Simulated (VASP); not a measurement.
Level of theory: PBEsol GGA, VASP's PBE PAW potentials (set 64) (plane waves; VASP).

VASP ran on this input.

**INCAR**
```
ALGO = Normal
EDIFF = 1E-6
EDIFFG = -0.02
ENCUT = 400
GGA = PS
IBRION = 2
ISIF = 3
ISMEAR = 0
LASPH = T
LCHARG = F
LMAXMIX = 4
LREAL = F
LWAVE = F
NELM = 100
NSW = 60
PREC = Accurate
SIGMA = 0.05
SYSTEM = SrMgH4
```

### POSCAR
```
SrMgH4
1.0
  1.9599599507  -6.6320283852   0.0000000000
  1.9599599507   6.6320283852   0.0000000000
  0.0000000000   0.0000000000   5.5295527613
Sr Mg H
2 2 8
Cart
  1.9599599507   4.6321670389   1.3593314616
  1.9599599507  -4.6321670389   4.1241078422
  1.9599599507   1.1220989623   1.5971949941
  1.9599599507  -1.1220989623   4.3619713747
  1.9599599507   2.2238976876   0.0577123696
  1.9599599507  -2.2238976876   2.8224887503
  1.9599599507   2.6752374612   2.7413547821
  1.9599599507  -2.6752374612   5.5061311628
  1.9599599507   5.6551841351   4.5559662292
  1.9599599507  -5.6551841351   1.7911898485
  1.9599599507  -0.5496938860   0.7420161333
  1.9599599507   0.5496938860   3.5067925140
```

File KPOINTS:
```
Automatic mesh
0
Gamma
5 5 4
0 0 0
```

POTCAR, in this order: Sr_sv Mg H (PBE.64 set). Program: vasp_std.

Question: Estimate the energy per atom (σ→0), volume per atom.

Answer: 
- energy per atom (σ→0) = -3.192 eV/atom
- volume per atom = 11.95 Å³/atom

OSZICAR:
```
...
       N       E                     dE             d eps       ncg     rms          rms(c)
DAV:   1    -0.383075234025E+02   -0.32786E-03   -0.28503E-02  1270   0.109E+00    0.107E-01
DAV:   2    -0.383074844042E+02    0.38998E-04   -0.74876E-04  1543   0.168E-01    0.485E-02
DAV:   3    -0.383074479667E+02    0.36438E-04   -0.10370E-04  1781   0.542E-02    0.327E-02
DAV:   4    -0.383074483945E+02   -0.42783E-06   -0.10143E-05  1973   0.147E-02    0.319E-02
DAV:   5    -0.383074519125E+02   -0.35180E-05   -0.62574E-06  1920   0.104E-02    0.673E-03
DAV:   6    -0.383074517704E+02    0.14212E-06   -0.42403E-07   880   0.373E-03
   6 F= -.38307452E+02 E0= -.38307452E+02  d E =-.256243E-03
```

The structure comes from a computed database's SrMgH4 entry (Cmc2_1); how it stands against other phases isn't given here. This run relaxes it. Symmetry was kept, so distortions that lower it aren't found. The start is the result of an earlier pass.
